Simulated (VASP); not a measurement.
A convergence study with VASP on Hf (hcp): one setting is varied, all else stays as given below, so the limit is that of these other settings. Each run relaxes cell and ions from the cell shown. The basis is that of the starting cell, so low cut-offs carry a Pulay error.

```
CELL_PARAMETERS angstrom
      1.59500    -2.76262     0.00000
      1.59500     2.76262     0.00000
      0.00000     0.00000     5.05000
ATOMIC_POSITIONS crystal
  Hf 0.33333 0.66667 0.25000
  Hf 0.66667 0.33333 0.75000
```

Calculation: LDA (Ceperley-Alder, Perdew-Zunger), VASP's LDA PAW potentials (set 64) (plane waves; VASP). The tightest run used: 700 eV cut-off, 11×11×6 Γ-centred mesh, first-order Methfessel-Paxton smearing of 0.10 eV, potentials Hf_pv.

| setting | relaxed volume (Å³/atom) | E (eV/atom) | plane waves |
|---|---|---|---|
| ENCUT = 150 | 18.476 | -10.9814 | 196 |
| ENCUT = 200 | 20.536 | -10.6925 | 300 |
| ENCUT = 250 | 20.716 | -10.6961 | 414 |
| ENCUT = 300 | 20.772 | -10.6952 | 538 |

### Question
These are the cheaper rows. Estimate the results at ENCUT = 700, and how far the last row shown lies from them.

### Answer

```
quantity                  tightest run  last row shown is off by
------------------------  ------------  ------------------------
relaxed volume (Å³/atom)        20.811                    -0.039
E (eV/atom)                   -10.6941                   -0.0011
```

The material is elemental Hf in the hcp structure.
